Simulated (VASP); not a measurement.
An input for Quantum ESPRESSO's pw.x (written as the equivalent of a VASP run, and not itself run):

```
&CONTROL
  calculation = 'scf'
  pseudo_dir = './pseudo'
  outdir = './out'
  tprnfor = .true.
  tstress = .true.
/
&SYSTEM
  ibrav = 0
  nat = 2
  ntyp = 2
  ecutwfc = 82
  occupations = 'smearing'
  smearing = 'gaussian'
  degauss = 0.003675
  input_dft = 'pbe'
/
&ELECTRONS
  conv_thr = 7.3e-09
  electron_maxstep = 100
/
ATOMIC_SPECIES
  Si 28.085 Si.upf
  C 12.011 C.upf
CELL_PARAMETERS angstrom
    -0.0000000    2.1896998    2.1896998
     2.1896998    0.0000000    2.1896998
     2.1896998    2.1896998   -0.0000000
ATOMIC_POSITIONS crystal
  Si   0.0456684 -0.0456684  0.0456684
  C    0.2500000  0.2500000  0.2500000
K_POINTS automatic
  10 10 10 0 0 0
```

Question: Translate this input to VASP (INCAR, KPOINTS, POSCAR, choice of POTCAR).

Answer: One answer among several that fit: 
File POSCAR:
```
SiC
1
   -0.0000000000     2.1896998039     2.1896998039
    2.1896998039     0.0000000000     2.1896998039
    2.1896998039     2.1896998039    -0.0000000000
Si C
1 1
Direct
  0.0456683605  -0.0456683605   0.0456683605
  0.2500000000   0.2500000000   0.2500000000
```

### KPOINTS
```
Automatic mesh
0
Gamma
10 10 10
0 0 0
```

**INCAR**
```
# general
SYSTEM  =  SiC
PREC    =  Accurate
ENCUT   =  600
LREAL   =  .False.
LASPH   =  .True.

# electronic loop
EDIFF   =  1E-7   # SCF stop (eV)
NELM    =  100
ALGO    =  Normal   # blocked Davidson

# smearing
ISMEAR  =  0
SIGMA   =  0.05

# functional
GGA     =  PE

# ions
ISIF    =  2

# output
LWAVE   =  .False.
LCHARG  =  .False.
```

POTCAR, in this order: Si C (PBE.64 set). Program: vasp_std.

The two are equivalent in intent, not identical: the potentials are each code's own (VASP's PAW set, PseudoDojo norm-conserving files in pw.x), so ENCUT and ecutwfc are chosen apart and not converted; conv_thr bounds pw.x's estimated SCF error, while EDIFF bounds the energy change between steps.

The compound is SiC in the zinc blende structure. This cell was strained or had an atom moved on purpose.
